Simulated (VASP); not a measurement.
# Si (P1) in VASP: notebook

Si is run at these levels: PBEsol, LDA; tasks: single point.

All numbers are computed with VASP 6.6.1; they aren't measurements. Logs are shortened: lines on timing, memory, paths and dates and some standing lists are left out, and cuts for length are marked.

## 1. The cell of the first run

The typed cell holds 16 atoms: a = 10.866 Å, b = 5.433 Å, c = 5.433 Å, α = 90.00°, β = 90.00°, γ = 90.00°.

## 2. Single point, PBEsol

INCAR reads:

```
ALGO = Normal
EDIFF = 1E-6
ENCUT = 500
GGA = PS
GGA_COMPAT = F
ISIF = 2
ISMEAR = -1
ISYM = 0
LASPH = T
LCHARG = T
LELF = T
LREAL = F
LVHAR = T
LWAVE = F
NBANDS = 46
NELM = 120
PREC = Accurate
SIGMA = 0.05
```

KPOINTS reads:

```
Automatic mesh
0
Gamma
  1 1 1
  0.25 0.25 0.25
```

POSCAR reads:

```
Si
1.0
   10.8655790000      0.0000000000      0.0000000000
    0.0000000000      5.4327900000      0.0000000000
    0.0000000000      0.0000000000      5.4327900000
Si
16
Direct
    0.9977800000      0.0022420000      0.0131860000
    0.4981010000      0.0140370000      0.9751840000
    0.1182900000      0.2396770000      0.2357170000
    0.6307430000      0.2574130000      0.2553030000
    0.2390640000      0.4816650000      0.0021720000
    0.7579710000      0.5125310000      0.9845270000
    0.3701280000      0.7717840000      0.2383840000
    0.8622930000      0.7404030000      0.2387900000
    0.2547800000      0.9876350000      0.5087840000
    0.7514370000      0.9902120000      0.5189370000
    0.3756150000      0.2527130000      0.7357220000
    0.8775170000      0.2291800000      0.7630990000
    0.9915070000      0.4995010000      0.5093160000
    0.5074020000      0.4701680000      0.5046190000
    0.1180140000      0.7370080000      0.7382630000
    0.6374900000      0.7399810000      0.7808460000
```

Potentials or basis: VASP PAW PBE potentials, release 64 (Si).

Started as:

```
$ cat potpaw_PBE.64/Si/POTCAR > POTCAR
$ mpirun -np 1 vasp_std > vasp.out
```

OUTCAR:

```text
EDIFF = 1E-6
   ENCUT = 500
   GGA = PS
   ISIF = 2
   ISMEAR = -1
   ISYM = 0
   LASPH = T
   LREAL = F
   NELM = 120
   PREC = Accurate

 ion  position               nearest neighbor table
   1  0.998  0.002  0.013-   3 2.20  12 2.25   8 2.39  15 2.45
   2  0.498  0.014  0.975-  11 2.27  16 2.37   7 2.39   4 2.48
   3  0.118  0.240  0.236-   1 2.20   5 2.25  13 2.47   9 2.51
   4  0.631  0.257  0.255-  14 2.23  10 2.42   6 2.45   2 2.48
   5  0.239  0.482  0.002-   3 2.25  15 2.39  11 2.42   7 2.48
   6  0.758  0.513  0.985-  16 2.11   8 2.17  12 2.35   4 2.45
[... 8 lines left out ...]
  15  0.118  0.737  0.738-  13 2.26   9 2.37   5 2.39   1 2.45
  16  0.637  0.740  0.781-   6 2.11  10 2.33   2 2.37  14 2.53

IMPORTANT INFORMATION: All symmetrisations will be switched off!
NOSYMM: (Re-)initialisation of all symmetry stuff for point group C_1.

----------------------------------------------------------------------------------------

                                     Primitive cell

  volume of cell :     320.6998

  direct lattice vectors                    reciprocal lattice vectors
    10.865579000  0.000000000  0.000000000     0.092033752  0.000000000  0.000000000
     0.000000000  5.432790000  0.000000000     0.000000000  0.184067487  0.000000000
     0.000000000  0.000000000  5.432790000     0.000000000  0.000000000  0.184067487

  length of vectors
    10.865579000  5.432790000  5.432790000     0.092033752  0.184067487  0.184067487

  position of ions in fractional coordinates (direct lattice)
     0.997780000  0.002242000  0.013186000
     0.498101000  0.014037000  0.975184000
     0.118290000  0.239677000  0.235717000
     0.630743000  0.257413000  0.255303000
     0.239064000  0.481665000  0.002172000
     0.757971000  0.512531000  0.984527000
[... 8 lines left out ...]
     0.118014000  0.737008000  0.738263000
     0.637490000  0.739981000  0.780846000

  ion indices of the primitive-cell ions
   primitive index   ion index
                 1           1
                 2           2
                 3           3
                 4           4
                 5           5
                 6           6
[... 8 lines left out ...]
                15          15
                16          16

----------------------------------------------------------------------------------------

 KPOINTS: Automatic mesh

Automatic generation of k-mesh.
 Grid dimensions read from file:
 generate k-points for:    1    1    1

 Generating k-lattice:

  Cartesian coordinates                     Fractional coordinates (reciprocal lattice)
     0.092033752  0.000000000  0.000000000     1.000000000  0.000000000  0.000000000
     0.000000000  0.184067487  0.000000000     0.000000000  1.000000000  0.000000000
     0.000000000  0.000000000  0.184067487     0.000000000  0.000000000  1.000000000

  Length of vectors
     0.092033752  0.184067487  0.184067487

  Shift w.r.t. Gamma in fractional coordinates (k-lattice)
     0.250000000  0.250000000  0.250000000

 Subroutine IBZKPT returns following result:
 ===========================================

 Found      4 irreducible k-points:

 Following reciprocal coordinates:
            Coordinates               Weight
  0.250000  0.250000  0.250000      2.000000
  0.250000 -0.250000  0.250000      2.000000
  0.250000 -0.250000 -0.250000      2.000000
  0.250000  0.250000 -0.250000      2.000000
   k-points           NKPTS =      4   k-points in BZ     NKDIM =      4   number of bands    NBANDS=     46
   number of dos      NEDOS =    301   number of ions     NIONS =     16
   total plane-waves  NPLWV = 128000
   dimension x,y,z NGX =    80 NGY =   40 NGZ =   40
   dimension x,y,z NGXF=   160 NGYF=   80 NGZF=   80
   ions per type =              16
   NGX,Y,Z   is equivalent  to a cutoff of  12.24, 12.24, 12.24 a.u.
   NGXF,Y,Z  is equivalent  to a cutoff of  24.48, 24.48, 24.48 a.u.
 SYSTEM =  unknown system
   PREC   = accura    normal or accurate (medium, high low for compatibility)
   ISTART =      0    job   : 0-new  1-cont  2-samecut
   ICHARG =      2    charge: 1-file 2-atom 10-const
   ISPIN  =      1    spin polarized calculation?
   LNONCOLLINEAR =      F non collinear calculations
   LSORBIT =      F    spin-orbit coupling
   LASPH  =      T    aspherical Exc in radial PAW
   ENCUT  =  500.0 eV  36.75 Ry    6.06 a.u.  19.81  9.91  9.91*2*pi/ulx,y,z
   NELM   =    120;   NELMIN=  2; NELMDL= -5     # of ELM steps
   EDIFF  = 0.1E-05   stopping-criterion for ELM
   LREAL  =      F    real-space projection
   EDIFFG = 0.1E-04   stopping-criterion for IOM
   NSW    =      0    number of steps for IOM
   IBRION =     -1    ionic relax: 0-MD 1-quasi-New 2-CG
   NFREE  =      0    steps in history (QN), initial steepest desc. (CG)
   ISIF   =      2    stress and relaxation
   ISYM   =      0    0-nonsym 1-usesym 2-fastsym
   POTIM  = 0.5000    time-step for ionic-motion
   TEBEG  =    0.0;   TEEND  =   0.0 temperature during run
   PSTRESS=    0.0 pullay stress
   NELECT =      64.0000    total number of electrons
   NUPDOWN=      -1.0000    fix difference up-down
   EMIN   =  10.00;   EMAX   =-10.00  energy-range for DOS
   EFERMI =   0.00;   METHOD = LEGACY
   ISMEAR =    -1;   SIGMA  =   0.05  broadening in eV -4-tet -1-fermi 0-gaus
   EFERMI_NEDOS =   21; number of points for ismear=-14 and -15
   IALGO  =     38    algorithm
   IMIX   =      4    mixing-type and parameters
     AMIX     =   0.40;   BMIX     =  1.00
     AMIX_MAG =   1.60;   BMIX_MAG =  1.00
  volume/ion in A,a.u.               =      20.04       135.26
  Fermi-wavevector in a.u.,A,eV,Ry     =   0.956684  1.807871 12.452659  0.915245
  Thomas-Fermi vector in A             =   2.085634
   LORBIT       =      0    0 simple, 1 ext, 2 COOP (PROOUT), +10 PAW based schemes
   GGA     = PS    functional components
   LHFCALC =     F    Hartree Fock is set to
   AEXX    =    0.0000 exact exchange contribution
   IVDW    =     0    specifies the selected vdW correction
   LEPSILON=     F    determine dielectric tensor
   LRPA    =     F    only Hartree local field effects (RPA)
 non-spin polarized calculation
  energy-cutoff  :      500.00
  volume of cell :      320.70
 maximum number of plane-waves:      8134
 NGX is ok and might be reduce to    80
   NGX = 39   NGY = 19   NGZ = 19

 number of electron      64.0000001 magnetization

 Free energy of the ion-electron system (eV)
  ---------------------------------------------------
  ext. energy  EPLUGINS =         0.00000000
  ---------------------------------------------------
  free energy    TOTEN  =       -89.56514008 eV

  energy without entropy =      -89.56513253  energy(sigma->0) =      -89.56513630

 E-fermi :   6.1350     XC(G=0):  -9.5457

 val. band max:        5.5258142710   @ k =   0.2500   0.2500   0.2500
 cond. band min:       6.7527599169   @ k =   0.2500  -0.2500   0.2500
 fundamental gap:      1.2269456459
 Fermi energy:         6.1349682181

 k-point     1 :       0.2500    0.2500    0.2500
  band No.  band energies     occupation
      1      -5.7345      2.00000
      2      -5.1486      2.00000
      3      -4.2144      2.00000
      4      -3.7969      2.00000
      5      -3.6317      2.00000
      6      -3.4145      2.00000
[... 36 lines left out ...]
     43       8.9973      0.00000
     44       9.1237      0.00000

 k-point     2 :       0.2500   -0.2500    0.2500
  band No.  band energies     occupation
      1      -5.7383      2.00000
      2      -5.1373      2.00000
      3      -4.2484      2.00000
      4      -3.7762      2.00000
      5      -3.6871      2.00000
      6      -3.3211      2.00000
[... 36 lines left out ...]
     43       9.0173      0.00000
     44       9.1689      0.00000

 k-point     3 :       0.2500   -0.2500   -0.2500
  band No.  band energies     occupation
      1      -5.7383      2.00000
      2      -5.1304      2.00000
      3      -4.2704      2.00000
      4      -3.8034      2.00000
      5      -3.5963      2.00000
      6      -3.3668      2.00000
[... 36 lines left out ...]
     43       8.9618      0.00000
     44       9.2388      0.00000

 k-point     4 :       0.2500    0.2500   -0.2500
  band No.  band energies     occupation
      1      -5.7364      2.00000
      2      -5.1436      2.00000
      3      -4.2466      2.00000
      4      -3.7830      2.00000
      5      -3.6543      2.00000
      6      -3.3024      2.00000
[... 36 lines left out ...]
     43       8.9952      0.00000
     44       9.1358      0.00000
 [bands above 44 left out]

------------------------ aborting loop because EDIFF is reached ----------------------------------------

  FORCE on cell =-STRESS in cart. coord.  units (eV):
  Direction    XX          YY          ZZ          XY          YZ          ZX
  --------------------------------------------------------------------------------------
  -------------------------------------------------------------------------------------
  Total        1.6200780      4.7025587      4.9331188      1.0516204      0.4780246      1.9518237
  in kB        8.0937131     23.4934122     24.6452622      5.2537680      2.3881529      9.7510740
  external PRESSURE =      18.7441292 kB  Pullay stress =       0.0000000 kB

 VOLUME and BASIS-vectors are now :
 -----------------------------------------------------------------------------
  energy-cutoff  :      500.00
  volume of cell :      320.70
      direct lattice vectors                 reciprocal lattice vectors
    10.865579000  0.000000000  0.000000000     0.092033752  0.000000000  0.000000000
     0.000000000  5.432790000  0.000000000     0.000000000  0.184067487  0.000000000
     0.000000000  0.000000000  5.432790000     0.000000000  0.000000000  0.184067487

 POSITION                                       TOTAL-FORCE (eV/Angst)
 -----------------------------------------------------------------------------------
     10.84146      0.01218      0.07164        -0.233881     -2.039870     -0.705982
      5.41216      0.07626      5.29797         0.837867     -0.526849      1.579660
      1.28529      1.30211      1.28060         0.674816      0.376673      2.665160
      6.85339      1.39847      1.38701         0.417106     -1.045877     -1.064128
      2.59757      2.61678      0.01180         1.175196      1.296942     -0.681882
      8.23579      2.78447      5.34873         0.209958     -3.240998      1.336621
[... 8 lines left out ...]
      1.28229      4.00401      4.01083         0.537649      0.736878      1.142980
      6.92670      4.02016      4.24217        -2.965482      1.212219     -2.572565
 -----------------------------------------------------------------------------------
    total drift:                                0.000007     -0.000071      0.000015

  FREE ENERGIE OF THE ION-ELECTRON SYSTEM (eV)
  ---------------------------------------------------
  free  energy   TOTEN  =       -89.5651400761 eV

  energy  without entropy=      -89.5651325291  energy(sigma->0) =      -89.56513630
```

Run time: 2.2 min. Hardware: 1 thread of Intel Xeon 8259CL, shared host; peak memory 0.33 GiB.

What came out:

| Property | Result |
| --- | --- |
| Free energy | -89.5651 eV |
| Pressure | 1.9 GPa |
| Largest force | 4.109 eV/Å |
| Band gap on the k mesh | 1.23 eV (least direct gap 1.26 eV) |

Forces on the atoms (eV/Å):
```
Si  -0.234 -2.040 -0.706
Si   0.838 -0.527  1.580
Si   0.675  0.377  2.665
Si   0.417 -1.046 -1.064
Si   1.175  1.297 -0.682
Si   0.210 -3.241  1.337
Si   0.921 -1.875 -0.165
Si   1.852  1.175  1.882
Si  -1.336  0.608 -0.550
Si  -0.430  0.000 -1.057
Si  -0.991  0.038  0.627
Si  -0.113  1.105 -0.689
Si  -0.265 -0.827 -1.496
Si  -0.291  3.008 -0.250
Si   0.538  0.737  1.143
Si  -2.965  1.212 -2.573
```

Levels at points of the mesh, in eV from the valence-band top:
```csv
k point,band 30,band 31,band 32,band 33,band 34,band 35
"(0.25, 0.25, 0.25)",-0.81,-0.72,0.00,1.28,1.56,1.67
```

Caveat: the k points lie up to 0.58 Å⁻¹ apart; the PAW data sets were made with another functional, which shifts forces and pressure a little; a shifted mesh leaves out Γ, where band edges can lie. A k mesh can miss the band edges.

[end of part 1 of 2]
